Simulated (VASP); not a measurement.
Given:

```yaml
crystal:
  lattice:
    - [0.00000, 2.96052, 2.96052]
    - [2.96052, 0.00000, 2.96052]
    - [2.96052, 2.96052, 0.00000]
  atoms:
    - { symbol: Cd, position: [0.00000, 0.00000, 0.00000] }
    - { symbol: S, position: [0.25000, 0.25000, 0.25000] }
```

All values below come from PBE GGA, VASP's PBE PAW potentials (set 64) (plane waves; VASP). Settings: 480 eV cut-off, 8×8×8 Γ-centred mesh, Gaussian smearing of 0.050 eV, potentials Cd S.

Each relaxation starts from this cell; other phases were not tried. The cell is not at zero pressure: at these settings it is already under 0.42 GPa, so the changes below are smaller than those from a cell relaxed at zero pressure.

Problem. The cell is relaxed at 1 GPa. What happens?

Solution. The volume per atom goes from 25.95 to 25.68 Å³ (-1.0 %), and the cell becomes a = b = c = 5.9009 Å, α = β = γ = 90.00°, space group F-43m. The gap on the mesh goes from 1.05 to 1.07 eV.

Problem. The cell is relaxed at 2 GPa. What happens?

Solution. The volume per atom goes from 25.95 to 25.26 Å³ (-2.6 %), and the cell becomes a = b = c = 5.869 Å, α = β = γ = 90.00°, space group F-43m. The gap on the mesh goes from 1.05 to 1.11 eV.

Failed runs are left out, and for metals the shear rows, which the mesh's noise covers.

The compound is CdS in the zinc blende structure, a metastable form; wurtzite is the usual one.
